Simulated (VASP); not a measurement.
An input for the unnamed code (written as the equivalent of a VASP run, and not itself run):

Unnamed-code input:
```yaml
crystal:
  lattice:
    - [4.4307100, 0.0000000, 0.0000000]
    - [-2.2153550, 3.8371070, 0.0000000]
    - [0.0000000, 0.0000000, 9.7455900]
  atoms:
    - { symbol: Hg, position: [0.2359550, -0.0064800, 0.6683770] }
    - { symbol: Hg, position: [0.0045690, 0.2472680, 0.3323850] }
    - { symbol: Hg, position: [0.7532880, 0.7559640, -0.0009220] }
    - { symbol: S, position: [0.5551030, 0.0024730, 0.1685610] }
    - { symbol: S, position: [-0.0003520, 0.5417480, 0.8314530] }
    - { symbol: S, position: [0.4514370, 0.4590270, 0.5001460] }
kpoints:
  mp_grid: { grid: [7, 7, 3], shift: [0.5, 0.5, 0.5] }
hamiltonian:
  xc: pbe
  pseudopotentials: { kind: paw }
scf:
  occupations: { method: gaussian, width: 0.01 }
  max_iter: 100
output: { forces: true, stress: true, eigenvalues: true }
```

Question: Translate this input to VASP (INCAR, KPOINTS, POSCAR, choice of POTCAR).

Answer: One answer among several that fit: 
**POSCAR**
```
HgS
1
    4.4307100000     0.0000000000     0.0000000000
   -2.2153550000     3.8371070000     0.0000000000
    0.0000000000     0.0000000000     9.7455900000
Hg S
3 3
Direct
  0.2359550000  -0.0064800000   0.6683770000
  0.0045690000   0.2472680000   0.3323850000
  0.7532880000   0.7559640000  -0.0009220000
  0.5551030000   0.0024730000   0.1685610000
 -0.0003520000   0.5417480000   0.8314530000
  0.4514370000   0.4590270000   0.5001460000
```

File KPOINTS:
```
Automatic
0
Gamma
7 7 3
0.5 0.5 0.5
```

### INCAR
```
ALGO = Normal
EDIFF = 1E-6
ENCUT = 300
GGA = PE
ISIF = 2
ISMEAR = 0
LASPH = .TRUE.
LCHARG = .FALSE.
LMAXMIX = 6
LREAL = .FALSE.
LWAVE = .FALSE.
NELM = 100
PREC = Accurate
SIGMA = 0.01
SYSTEM = HgS
```

POTCAR, in this order: Hg S (PBE.64 set). Program: vasp_std.

The two are equivalent in intent, not identical: each code has its own PAW files, so the cut-off isn't converted (ENCUT is set for VASP's; basis.ecutwfc is left out, and the unnamed code then takes the one that its files recommend); the unnamed code stops its SCF on the density residual and VASP on the energy change (EDIFF).

The structure comes from a computed database's HgS entry, a phase known from measurement. The cell was not relaxed at this level, atoms are displaced from their ideal sites.
